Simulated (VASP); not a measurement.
NaTaO2:

```xyz
8
Lattice="4.5802 0.0000 0.0000 -2.2901 3.9666 0.0000 0.0000 0.0000 7.2554" Properties=species:S:1:pos:R:3 pbc="T T T"
Na    0.0000    2.6444    0.0000
Na    2.2901    1.3222    0.0000
Ta    0.0000    0.0000    3.6277
Ta    0.0000    0.0000    0.0000
O     0.0000    2.6444    2.1424
O     2.2901    1.3222    2.1424
O     2.2901    1.3222    5.1130
O     0.0000    2.6444    5.1130
```

The cell was built by a generator and needn't be a form met in nature.

| Quantity | Value |
| --- | --- |
| Program | VASP 6.6.1 |
| Task | relaxation of cell and atoms |
| Functional | PBE |
| Potentials or basis | VASP PAW PBE potentials, release 64 (Na_pv, Ta_pv, O) |
| Cutoff | 520 eV |
| k mesh | 4 × 4 × 2 |
| Occupations | gaussian, width 0.15 eV |
| Spin | no spin polarisation |

At the start: pressure -10.8 GPa; volume 16.48 Å³/atom.

How do energy, volume and symmetry change on relaxing?

Over 21 steps the energy falls by 528.1 meV/atom and the volume is 15.28 Å³/atom (-7.3 %); space group P6/mmm (No. 191, to 0.05 Å).

The path:
| step | energy change (eV) | largest force (eV/Å) | pressure (GPa) | volume (Å³) |
| --- | --- | --- | --- | --- |
| 1 | 0.0000 | 0.9575 | -10.81 | 131.82 |
| 2 | -1.7737 | 2.2102 | -1.52 | 111.26 |
| 3 | -1.7781 | 2.3793 | -0.42 | 109.95 |
| 4 | -2.6108 | 1.0906 | 4.20 | 101.30 |
| 5 | -2.6693 | 0.5563 | 8.88 | 97.43 |
| 6 | -2.6766 | 0.7058 | 7.44 | 98.40 |
| 7 | -2.9282 | 0.3937 | -0.97 | 106.38 |
| 8 | -2.9291 | 0.3829 | -1.26 | 106.95 |
| 9 | -3.0882 | 0.6702 | -1.01 | 108.71 |
| 10 | -4.0460 | 0.9697 | 1.90 | 113.53 |
| 11 | 29.9631 | 122.4528 | 100.57 | 120.71 |
| 12 | -3.8852 | 1.8186 | 1.11 | 113.65 |
| 13 | -2.8749 | 8.1373 | 14.75 | 117.61 |
| 14 | -4.0371 | 1.4141 | 1.71 | 114.46 |
| 15 | -4.0730 | 1.3601 | 5.99 | 116.11 |
| 16 | -4.1466 | 0.3452 | 3.47 | 115.31 |
| 17 | -4.1494 | 0.0620 | 3.88 | 115.46 |
| 18 | -4.0481 | 2.3628 | 3.99 | 121.74 |
| 19 | -4.1682 | 0.5314 | 3.73 | 117.30 |
| 20 | -4.2224 | 0.1205 | -0.69 | 123.31 |
| 21 | -4.2251 | 0.0106 | -0.16 | 122.23 |

Final structure:
```
Na Ta O
1.0
     4.97915    0.00000    0.00000
    -2.48957    4.31207    0.00000
     0.00000    0.00000    5.69292
Na Ta O
2 2 4
Cartesian
  0.0000 2.8747 0.0000
  2.4896 1.4374 0.0000
  -2.4896 4.3121 2.8465
  -2.4896 4.3121 0.0000
  0.0000 2.8747 2.1366
  2.4896 1.4374 2.1366
  2.4896 1.4374 3.5564
  0.0000 2.8747 3.5564
```

Caveat: the k mesh is coarse (spacing up to 0.43 Å⁻¹), so the values aren't converged.

Cost: the PBE cell relaxation behind this (8 atoms in its input) took 3 min (wall time) on 2 MPI ranks of Intel Xeon Platinum 8488C (Sapphire Rapids). Launch command: `mpirun -np 2 vasp_std > vasp.out`. The host was shared with other jobs, which can slow a run.
